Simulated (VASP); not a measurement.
# Os3Au13: core-level shifts, part 2 of 3

Wanted: the chemical shifts that photoemission would resolve in Os3Au13.

VASP 6.6.1, plane waves and PAW; the level of theory is named at each step.

So far. Step 2 (Relaxation): At PBEsol, with these data sets, the largest force is down to 0.037 eV/Å.

## Step 3: Initial state

Level of this step: PBEsol; plane waves and PAW (Au, Os) (VASP).

The cell without a hole gives, with ICORELEVEL = 1, the Kohn-Sham core levels of the initial state.

INCAR

```
SYSTEM = Os3Au13
PREC = Normal
ENCUT = 330
EDIFF = 1E-05
NELM = 120
ISMEAR = 0
SIGMA = 0.1
LREAL = Auto
ALGO = Fast
GGA = PS
NBANDS = 103
LASPH = .TRUE.
LORBIT = 11
LWAVE = .FALSE.
LCHARG = .FALSE.
KPAR = 8
ICORELEVEL = 1
ISIF = 0
```

POSCAR

```
Os3Au13
1.0
   -8.2086353983      0.0000000000      0.0000000000
    6.1564765488     -6.1564765488      4.1043176992
    8.2086353983      8.2086353983      0.0000000000
Au Os
13 3
Direct
    0.0000000000      0.5000000000      0.1250000000
    0.9997269814      0.4946303172      0.3748634907
    0.0000000000      0.5000000000      0.6250000000
    0.0002730186      0.5053696828      0.8751365093
    0.9774780089      0.9860593954      0.9880272818
    0.0225219911      0.0139406046      0.2619727182
    0.0225219911      0.0139406046      0.5105492729
    0.9774780089      0.9860593954      0.7394507271
    0.5000000000      0.5000000000      0.1250000000
    0.5000000000      0.5000000000      0.3722498176
    0.5000000000      0.5000000000      0.8777501824
    0.5000000000      0.0000000000      0.9983073238
    0.5000000000      0.0000000000      0.2516926762
    0.5000000000      0.5000000000      0.6250000000
    0.5000000000      0.0000000000      0.5213397517
    0.5000000000      0.0000000000      0.7286602483
```

KPOINTS

```
Automatic mesh
0
Gamma
8 5 8
0 0 0
```

PAW data sets: Au and Os (PBE family, release 64).

Run with:

```bash
$ mpirun -np 8 vasp_std
```

Log:

```text
[banner, memory and clock lines left out]
running    8 mpi-ranks, on    1 nodes
 distrk:  each k-point on    1 cores,    8 groups
 distr:  one band on    1 cores,    1 groups

 POSCAR found type information on POSCAR AuOs
 POSCAR found :  2 types and      16 ions
 [... a notice as in an earlier step ...]

 [... a notice as in an earlier step ...]

 LDA part: xc-table for (Slater+PW92), standard interpolation
 POSCAR, INCAR and KPOINTS ok, starting setup
 FFT: planning ... GRIDC
 FFT: planning ... GRID_SOFT
 FFT: planning ... GRID
 WAVECAR not read
 entering main loop
       N       E                     dE             d eps       ncg     rms          rms(c)
DAV:   1     0.862258799129E+03    0.86226E+03   -0.63692E+04 19278   0.108E+03
DAV:   2    -0.439275319305E+02   -0.90619E+03   -0.85714E+03 20393   0.312E+02
DAV:   3    -0.872225003649E+02   -0.43295E+02   -0.40887E+02 21790   0.702E+01
DAV:   4    -0.883313360603E+02   -0.11088E+01   -0.10995E+01 21038   0.118E+01
DAV:   5    -0.883635851657E+02   -0.32249E-01   -0.32231E-01 21616   0.185E+00    0.391E+01
RMM:   6    -0.822032758833E+02    0.61603E+01   -0.17813E+01 19159   0.137E+01    0.250E+01
RMM:   7    -0.855583229722E+02   -0.33550E+01   -0.10280E+01 19660   0.857E+00    0.187E+01
RMM:   8    -0.822002715680E+02    0.33581E+01   -0.34886E+00 19835   0.581E+00    0.111E+01
RMM:   9    -0.816550355326E+02    0.54524E+00   -0.12587E+00 19691   0.349E+00    0.768E+00
RMM:  10    -0.811248353215E+02    0.53020E+00   -0.44157E-01 19818   0.209E+00    0.288E+00
RMM:  11    -0.810636587680E+02    0.61177E-01   -0.88207E-02 19812   0.111E+00    0.133E+00
RMM:  12    -0.810586705610E+02    0.49882E-02   -0.13756E-02 21498   0.330E-01    0.897E-01
RMM:  13    -0.810553207187E+02    0.33498E-02   -0.45771E-03 21621   0.173E-01    0.407E-01
RMM:  14    -0.810551560865E+02    0.16463E-03   -0.94963E-04 22127   0.844E-02    0.164E-01
RMM:  15    -0.810550719250E+02    0.84161E-04   -0.19942E-04 21401   0.364E-02    0.136E-01
RMM:  16    -0.810550220711E+02    0.49854E-04   -0.65303E-05 16874   0.189E-02    0.502E-02
RMM:  17    -0.810550139178E+02    0.81534E-05   -0.17871E-05 13061   0.116E-02
   1 F= -.81055014E+02 E0= -.81019770E+02  d E =-.704870E-01
```

The job ended after 10 min (8 MPI ranks of AMD EPYC 7R43, shared host; peak memory 7.2 GiB; 82 min of CPU time).

OUTCAR, selected parts (step 3):

```text
 Found     93 irreducible k-points:

   k-points           NKPTS =     93   k-points in BZ     NKDIM =     93   number of bands    NBANDS=    103

   NELECT =     167.0000    total number of electrons

 the core state eigenenergies are
   1-  1s -80737.6124  2s -14233.8844  2p -12300.0964  3s  -3351.2148  3p  -2790.5869
       3d  -2192.8835  4s   -718.7158  4p   -534.9433  4d   -314.6175  4f    -70.0180
       5s    -96.9578  5p    -48.2584
   2-  1s -80737.9056  2s -14234.1892  2p -12300.4008  3s  -3351.5162  3p  -2790.8881
       3d  -2193.1861  4s   -719.0126  4p   -535.2397  4d   -314.9140  4f    -70.3138
       5s    -97.2438  5p    -48.5359
   3-  1s -80737.6124  2s -14233.8844  2p -12300.0964  3s  -3351.2148  3p  -2790.5869
       3d  -2192.8835  4s   -718.7158  4p   -534.9433  4d   -314.6175  4f    -70.0180
       5s    -96.9578  5p    -48.2584
   4-  1s -80737.9056  2s -14234.1892  2p -12300.4008  3s  -3351.5162  3p  -2790.8881
       3d  -2193.1861  4s   -719.0126  4p   -535.2397  4d   -314.9140  4f    -70.3138
       5s    -97.2438  5p    -48.5359
   5-  1s -80737.6562  2s -14233.9329  2p -12300.1446  3s  -3351.2650  3p  -2790.6370
       3d  -2192.9337  4s   -718.7687  4p   -534.9964  4d   -314.6711  4f    -70.0722
       5s    -97.0167  5p    -48.3180
   6-  1s -80737.6562  2s -14233.9329  2p -12300.1446  3s  -3351.2650  3p  -2790.6370
       3d  -2192.9337  4s   -718.7687  4p   -534.9964  4d   -314.6711  4f    -70.0722
       5s    -97.0167  5p    -48.3180
   7-  1s -80737.6562  2s -14233.9329  2p -12300.1446  3s  -3351.2650  3p  -2790.6370
       3d  -2192.9337  4s   -718.7687  4p   -534.9964  4d   -314.6711  4f    -70.0722
       5s    -97.0167  5p    -48.3180
   8-  1s -80737.6562  2s -14233.9329  2p -12300.1446  3s  -3351.2650  3p  -2790.6370
       3d  -2192.9337  4s   -718.7687  4p   -534.9964  4d   -314.6711  4f    -70.0722
       5s    -97.0167  5p    -48.3180
   9-  1s -80738.0413  2s -14234.3355  2p -12300.5468  3s  -3351.6578  3p  -2791.0296
       3d  -2193.3290  4s   -719.1477  4p   -535.3743  4d   -315.0484  4f    -70.4472
       5s    -97.3645  5p    -48.6477
  10-  1s -80737.9346  2s -14234.2111  2p -12300.4235  3s  -3351.5258  3p  -2790.8976
       3d  -2193.1972  4s   -719.0042  4p   -535.2294  4d   -314.9018  4f    -70.2984
       5s    -97.1946  5p    -48.4728
  11-  1s -80737.9346  2s -14234.2111  2p -12300.4235  3s  -3351.5258  3p  -2790.8976
       3d  -2193.1972  4s   -719.0042  4p   -535.2294  4d   -314.9018  4f    -70.2984
       5s    -97.1946  5p    -48.4728
  12-  1s -80737.9396  2s -14234.2175  2p -12300.4298  3s  -3351.5332  3p  -2790.9050
       3d  -2193.2045  4s   -719.0133  4p   -535.2387  4d   -314.9114  4f    -70.3082
       5s    -97.2078  5p    -48.4875
  13-  1s -80737.9396  2s -14234.2175  2p -12300.4298  3s  -3351.5332  3p  -2790.9050
       3d  -2193.2045  4s   -719.0133  4p   -535.2387  4d   -314.9114  4f    -70.3082
       5s    -97.2078  5p    -48.4875
[...]
3d  -1945.7491  4s   -618.0870  4p   -457.8651  4d   -259.1858  4f    -38.4221
       5s    -77.6533  5p    -36.9516

 E-fermi :   8.5212

 k-point     1 :       0.0000    0.0000    0.0000
  band No.  band energies     occupation
    ...
     81       8.0309      2.00000
     82       8.1509      2.00000
     83       8.2904      1.99890
     84       8.3068      1.99757
     85       8.5121      1.10253
     86       8.8061      0.00006
     87       9.1250      0.00000
     88       9.4058      0.00000
     89       9.7311      0.00000
     90       9.9629      0.00000
    ...

 k-point     2 :       0.1250   -0.0000    0.0000
  band No.  band energies     occupation
    ...
     81       7.9474      2.00000
     82       8.2362      1.99994
     83       8.3959      1.92359
     84       8.4391      1.75418
     85       8.4869      1.37214
     86       8.9833      0.00000
     87       9.0550      0.00000
     88       9.1490      0.00000
     89       9.4073      0.00000
     90       9.6418      0.00000
    ...

 POSITION                                       TOTAL-FORCE (eV/Angst)
 -----------------------------------------------------------------------------------
      4.10432     -2.05216      2.05216        -0.000000     -0.000000     -0.000000
     -2.08410      0.03194      2.03012         0.027785     -0.027785     -0.006814
      8.20864      2.05216      2.05216        -0.000000     -0.000000     -0.000000
     10.29273      4.07238      2.07420        -0.027785      0.027785      0.006814
      6.15725      2.03970      4.04710         0.001336     -0.000833     -0.018191
      2.05139      2.06461      0.05722        -0.001336      0.000833      0.018191
      4.09186      4.10509      0.05722        -0.000833      0.001336      0.018191
      4.11677     -0.00077      4.04710         0.000833     -0.001336     -0.018191
      0.00000     -2.05216      2.05216        -0.000000     -0.000000     -0.000000
      2.02958     -0.02258      2.05216        -0.003290     -0.003290     -0.000000
      6.17905      4.12689      2.05216         0.003290      0.003290     -0.000000
      4.09042      8.19474      0.00000         0.004187      0.004187     -0.000000
     -2.03826      2.06605      0.00000        -0.004187     -0.004187     -0.000000
      4.10432      2.05216      2.05216        -0.000000     -0.000000     -0.000000
      0.17517      4.27949      0.00000         0.023103      0.023103     -0.000000
      1.87699      5.98131      0.00000        -0.023103     -0.023103     -0.000000
 -----------------------------------------------------------------------------------
    total drift:                                0.000000      0.000000      0.000000

  FREE ENERGIE OF THE ION-ELECTRON SYSTEM (eV)
  ---------------------------------------------------
  free  energy   TOTEN  =       -81.0550139178 eV

  energy  without entropy=      -80.9845269649  energy(sigma->0) =      -81.01977044

 total charge
# of ion       s       p       d       tot
------------------------------------------
    1        0.526   0.356   8.730   9.611
    2        0.556   0.395   8.702   9.652
    3        0.526   0.356   8.730   9.611
    4        0.556   0.395   8.702   9.652
    5        0.540   0.367   8.727   9.633
    6        0.540   0.367   8.727   9.633
    7        0.540   0.367   8.727   9.633
    8        0.540   0.367   8.727   9.633
    9        0.583   0.431   8.675   9.689
   10        0.550   0.376   8.677   9.604
   11        0.550   0.376   8.677   9.604
   12        0.559   0.374   8.680   9.613
   13        0.559   0.374   8.680   9.613
   14        0.481   0.390   5.929   6.800
   15        0.549   0.450   5.962   6.960
   16        0.549   0.450   5.962   6.960
--------------------------------------------------
tot          8.704   6.187 131.012 145.903

[... 6 parts as in an earlier step ...]

[... 6 further parts left out ...]
```

These are scalar-relativistic Kohn-Sham levels of the ground state, with no core hole, so they are not binding energies.

This step gave:

```yaml
free_energy_toten: -81.0550 eV
energy_at_zero_smearing: -81.0198 eV
fermi_energy: 8.521 eV
```

The two shallowest core shells; atoms whose shallowest level rounds to another's at 0.01 eV are left out. Core levels, by row:

```
atom  shell  level below the Fermi level (eV)
 Au1     4f                             78.54
 Au1     5p                             56.78
 Au2     4f                             78.83
 Au2     5p                             57.06
 Au5     4f                             78.59
 Au5     5p                             56.84
 Au9     4f                             78.97
 Au9     5p                             57.17
Au10     4f                             78.82
Au10     5p                             56.99
Au12     4f                             78.83
Au12     5p                             57.01
Os14     4f                             46.57
Os14     5p                             45.07
Os15     4f                             46.94
Os15     5p                             45.47
```

## Step 4: Core hole, atom Au2

This step: final-state core hole with the electron kept at the Fermi level, PBEsol; plane waves and PAW (Au, Au, Os) (VASP 6.6.1).

A core electron of Au2 (4f) is moved to the Fermi level; this atom comes first in POSCAR as a species of its own.

Changes to INCAR since step 3:

```diff
@@ -12,3 +12,2 @@
 LASPH = .TRUE.
-LORBIT = 11
 LWAVE = .FALSE.
@@ -16,3 +15,7 @@
 KPAR = 8
-ICORELEVEL = 1
+ICORELEVEL = 2
+CLNT = 1
+CLN = 4
+CLL = 3
+CLZ = 1
 ISIF = 0
```

Changes to POSCAR since step 3:

```diff
@@ -5,7 +5,7 @@
     8.2086353983      8.2086353983      0.0000000000
-Au Os
-13 3
+Au Au Os
+1 12 3
 Direct
+    0.9997269814      0.4946303172      0.3748634907
     0.0000000000      0.5000000000      0.1250000000
-    0.9997269814      0.4946303172      0.3748634907
     0.0000000000      0.5000000000      0.6250000000
```

KPOINTS is that of step 3.

PAW data sets: Au, Au and Os (PBE family, release 64).

Run with:

```bash
$ mpirun -np 8 vasp_std
```

Log:

```text
[banner, memory and clock lines left out]
running    8 mpi-ranks, on    1 nodes
 distrk:  each k-point on    1 cores,    8 groups
 distr:  one band on    1 cores,    1 groups

 POSCAR found type information on POSCAR AuAuOs
 POSCAR found :  3 types and      16 ions
 [... a notice as in an earlier step ...]

 [... a notice as in an earlier step ...]

 LDA part: xc-table for (Slater+PW92), standard interpolation
 POSCAR, INCAR and KPOINTS ok, starting setup
 FFT: planning ... GRIDC
 FFT: planning ... GRID_SOFT
 FFT: planning ... GRID
 WAVECAR not read
 entering main loop
       N       E                     dE             d eps       ncg     rms          rms(c)
DAV:   1     0.726782525166E+03    0.72678E+03   -0.64874E+04 19294   0.109E+03
DAV:   2    -0.187670705743E+03   -0.91445E+03   -0.86687E+03 20378   0.316E+02
DAV:   3    -0.231855548358E+03   -0.44185E+02   -0.41806E+02 21848   0.713E+01
DAV:   4    -0.232979697620E+03   -0.11241E+01   -0.11147E+01 21041   0.118E+01
DAV:   5    -0.233013401341E+03   -0.33704E-01   -0.33684E-01 21634   0.193E+00    0.676E+01
RMM:   6    -0.226684142551E+03    0.63293E+01   -0.19862E+01 19174   0.143E+01    0.314E+01
RMM:   7    -0.231282375834E+03   -0.45982E+01   -0.13606E+01 19833   0.101E+01    0.198E+01
RMM:   8    -0.226308166877E+03    0.49742E+01   -0.38286E+00 19727   0.644E+00    0.104E+01
RMM:   9    -0.226356185059E+03   -0.48018E-01   -0.13218E+00 19667   0.337E+00    0.906E+00
RMM:  10    -0.225601720209E+03    0.75446E+00   -0.52510E-01 20103   0.222E+00    0.325E+00
RMM:  11    -0.225553240622E+03    0.48480E-01   -0.95994E-02 19893   0.107E+00    0.176E+00
RMM:  12    -0.225542420418E+03    0.10820E-01   -0.18952E-02 21679   0.377E-01    0.115E+00
RMM:  13    -0.225537414868E+03    0.50055E-02   -0.63363E-03 21564   0.208E-01    0.535E-01
RMM:  14    -0.225537273166E+03    0.14170E-03   -0.13295E-03 22664   0.941E-02    0.318E-01
RMM:  15    -0.225536732869E+03    0.54030E-03   -0.35961E-04 21258   0.452E-02    0.179E-01
RMM:  16    -0.225536699960E+03    0.32909E-04   -0.10327E-04 18834   0.243E-02    0.815E-02
RMM:  17    -0.225536667249E+03    0.32710E-04   -0.45763E-05 15576   0.160E-02    0.451E-02
RMM:  18    -0.225536667743E+03   -0.49341E-06   -0.63483E-06 11530   0.835E-03
   1 F= -.22553667E+03 E0= -.22550664E+03  d E =-.600627E-01
```

It took 12 min on 8 MPI ranks; peak memory 7.2 GiB; 1.5 h of CPU time.

OUTCAR, selected parts (step 4):

```text
 Subroutine GETGRP returns: Found  2 space group operations
 (whereof  1 operations were pure point group operations)

The static configuration has the point symmetry C_1 .
 The point group associated with its full space group is C_1h.

 Found     93 irreducible k-points:

   NELECT =     168.0000    total number of electrons

 the core state eigenenergies are
   1-  1s -80774.5303  2s -14271.1589  2p -12337.3149  3s  -3387.8656  3p  -2827.1344
       3d  -2229.7445  4s   -745.8473  4p   -560.7432  4d   -339.2883  4f    -93.5950
       5s   -106.2037  5p    -55.3617
   2-  1s -80737.5479  2s -14233.8214  2p -12300.0332  3s  -3351.1543  3p  -2790.5263
       3d  -2192.8227  4s   -718.6591  4p   -534.8870  4d   -314.5617  4f    -69.9629
       5s    -96.9102  5p    -48.2142
   3-  1s -80737.5479  2s -14233.8214  2p -12300.0332  3s  -3351.1543  3p  -2790.5263
       3d  -2192.8227  4s   -718.6591  4p   -534.8870  4d   -314.5617  4f    -69.9629
       5s    -96.9102  5p    -48.2142
   4-  1s -80737.7511  2s -14234.0343  2p -12300.2459  3s  -3351.3644  3p  -2790.7363
       3d  -2193.0338  4s   -718.8652  4p   -535.0927  4d   -314.7674  4f    -70.1680
       5s    -97.1064  5p    -48.4027
   5-  1s -80737.6324  2s -14233.9120  2p -12300.1235  3s  -3351.2470  3p  -2790.6191
       3d  -2192.9155  4s   -718.7554  4p   -534.9837  4d   -314.6589  4f    -70.0608
       5s    -97.0144  5p    -48.3196
   6-  1s -80737.5710  2s -14233.8477  2p -12300.0595  3s  -3351.1802  3p  -2790.5522
       3d  -2192.8489  4s   -718.6844  4p   -534.9123  4d   -314.5870  4f    -69.9881
       5s    -96.9338  5p    -48.2356
   7-  1s -80737.5710  2s -14233.8477  2p -12300.0595  3s  -3351.1802  3p  -2790.5522
       3d  -2192.8489  4s   -718.6844  4p   -534.9123  4d   -314.5870  4f    -69.9882
       5s    -96.9338  5p    -48.2356
   8-  1s -80737.6324  2s -14233.9120  2p -12300.1235  3s  -3351.2470  3p  -2790.6191
       3d  -2192.9155  4s   -718.7554  4p   -534.9837  4d   -314.6589  4f    -70.0608
       5s    -97.0144  5p    -48.3196
   9-  1s -80737.9617  2s -14234.2574  2p -12300.4686  3s  -3351.5821  3p  -2790.9539
       3d  -2193.2530  4s   -719.0756  4p   -535.3025  4d   -314.9770  4f    -70.3765
       5s    -97.3005  5p    -48.5868
  10-  1s -80737.8744  2s -14234.1513  2p -12300.3637  3s  -3351.4657  3p  -2790.8375
       3d  -2193.1371  4s   -718.9435  4p   -535.1687  4d   -314.8411  4f    -70.2375
       5s    -97.1327  5p    -48.4102
  11-  1s -80737.8744  2s -14234.1513  2p -12300.3637  3s  -3351.4657  3p  -2790.8375
       3d  -2193.1371  4s   -718.9435  4p   -535.1687  4d   -314.8411  4f    -70.2375
       5s    -97.1327  5p    -48.4102
  12-  1s -80737.8877  2s -14234.1670  2p -12300.3792  3s  -3351.4841  3p  -2790.8560
       3d  -2193.1553  4s   -718.9665  4p   -535.1921  4d   -314.8650  4f    -70.2623
       5s    -97.1662  5p    -48.4477
  13-  1s -80737.8877  2s -14234.1670  2p -12300.3792  3s  -3351.4841  3p  -2790.8560
       3d  -2193.1553  4s   -718.9665  4p   -535.1921  4d   -314.8650  4f    -70.2623
       5s    -97.1662  5p    -48.4477
[...]
3d  -1945.5604  4s   -617.9088  4p   -457.6880  4d   -259.0096  4f    -38.2488
       5s    -77.4988  5p    -36.8075

 E-fermi :   8.6229

 k-point     1 :       0.0000    0.0000    0.0000
  band No.  band energies     occupation
    ...
     81       8.0462      2.00000
     82       8.1799      2.00000
     83       8.2417      2.00000
     84       8.3858      1.99920
     85       8.4937      1.93238
     86       8.8976      0.00010
     87       9.1113      0.00000
     88       9.4897      0.00000
     89       9.6851      0.00000
     90       9.9953      0.00000
    ...

 k-point     2 :       0.1250   -0.0000    0.0000
  band No.  band energies     occupation
    ...
     81       7.9736      2.00000
     82       8.2611      2.00000
     83       8.3760      1.99952
     84       8.4646      1.97486
     85       8.5818      1.43941
     86       8.9926      0.00000
     87       9.0192      0.00000
     88       9.0752      0.00000
     89       9.4844      0.00000
     90       9.6871      0.00000
    ...

 POSITION                                       TOTAL-FORCE (eV/Angst)
 -----------------------------------------------------------------------------------
     -2.08410      0.03194      2.03012        -0.007273      0.007273     -0.280453
      4.10432     -2.05216      2.05216        -0.097611     -0.114256      0.001096
      8.20864      2.05216      2.05216         0.114256      0.097611      0.001096
     10.29273      4.07238      2.07420        -0.027832      0.027832      0.047274
      6.15725      2.03970      4.04710         0.106661      0.172616      0.024260
      2.05139      2.06461      0.05722         0.010692     -0.007871      0.003921
      4.09186      4.10509      0.05722         0.007871     -0.010692      0.003921
      4.11677     -0.00077      4.04710        -0.172616     -0.106661      0.024260
      0.00000     -2.05216      2.05216         0.133617     -0.133617     -0.019636
      2.02958     -0.02258      2.05216         0.015184      0.025659      0.000633
      6.17905      4.12689      2.05216        -0.025659     -0.015184      0.000633
      4.09042      8.19474      0.00000        -0.128830     -0.020681     -0.097755
     -2.03826      2.06605      0.00000         0.020681      0.128830     -0.097755
      4.10432      2.05216      2.05216        -0.165951      0.165951      0.025880
      0.17517      4.27949      0.00000        -0.008853     -0.225663      0.181312
      1.87699      5.98131      0.00000         0.225663      0.008853      0.181312
 -----------------------------------------------------------------------------------
    total drift:                                0.004373     -0.004367      0.004887

  FREE ENERGIE OF THE ION-ELECTRON SYSTEM (eV)
  ---------------------------------------------------
  free  energy   TOTEN  =      -225.5366677428 eV

  energy  without entropy=     -225.4766050044  energy(sigma->0) =     -225.50663637

[... 6 parts as in an earlier step ...]

[... 5 further parts left out ...]
```

Numbers from this step:

```yaml
free_energy_toten: -225.5367 eV
energy_at_zero_smearing: -225.5066 eV
fermi_energy: 8.623 eV
```

This is the reference for holes on Au.

[end of part 2 of 3]

[Lines on the potential files, build, host, timing and source positions are cut from VASP's logs without a mark.]

[Logs are printed without paths, hosts, clocks, repeated set-up lines and the standing remarks that a program may print on its own settings, such as how far it seeks lower states.]

[Hosts, paths, dates, database ids (printed as entryN), source tags and the programs' standing remarks are cut or masked in the printed files.]
